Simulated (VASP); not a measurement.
Given:

```xyz
6
Lattice="1.5916 -2.7567 0.0000 1.5916 2.7567 0.0000 0.0000 0.0000 13.2913" Properties=species:S:1:pos:R:3 pbc="T T T"
Mo     1.5916     0.9189     3.3228
Mo     1.5916    -0.9189     9.9685
S      1.5916     0.9189    11.5306
S      1.5916    -0.9189     4.8850
S      1.5916    -0.9189     1.7607
S      1.5916     0.9189     8.4063
```

All values below come from PBE GGA, VASP's PBE PAW potentials (set 64) (plane waves; VASP). Numerical set-up: 500 eV cut-off, 8×8×2 Γ-centred mesh, Gaussian smearing of 0.050 eV, potentials Mo_sv S.

Energy and stress use the plane-wave basis of the starting cell. Without a dispersion term in the relaxation, distances and binding between the weakly bound layers, chains or molecules are unreliable, and so is what depends on them.

**Question.** The ions, cell shape and volume are relaxed. What does this cell relax into?

**Answer.** 
```xyz
6
Lattice="1.5927 -2.7586 0.0000 1.5927 2.7586 0.0000 0.0000 0.0000 14.0825" Properties=species:S:1:pos:R:3 pbc="T T T"
Mo     1.5927     0.9195     3.5206
Mo     1.5927    -0.9195    10.5619
S      1.5927     0.9195    12.1227
S      1.5927    -0.9195     5.0814
S      1.5927    -0.9195     1.9598
S      1.5927     0.9195     9.0011
```
Space group P6_3/mmc (194), at a tolerance of 0.03 Å. The length of c is only where the run met its force threshold (0.02 eV/Å): the energy is very flat in the layer spacing, and a stress of 0.15 GPa remains along c. So c and the volume aren't converged to PBE's minimum.

**Question.** How do energy and volume change from the first to the last step?

**Answer.** The energy (σ→0) changes by -1.9 meV/atom and the volume by +6.1 %, in 17 ionic steps.

The compound is MoS2 in the 2H layered structure. This run relaxes it. Symmetry was kept, so distortions that lower it aren't found.
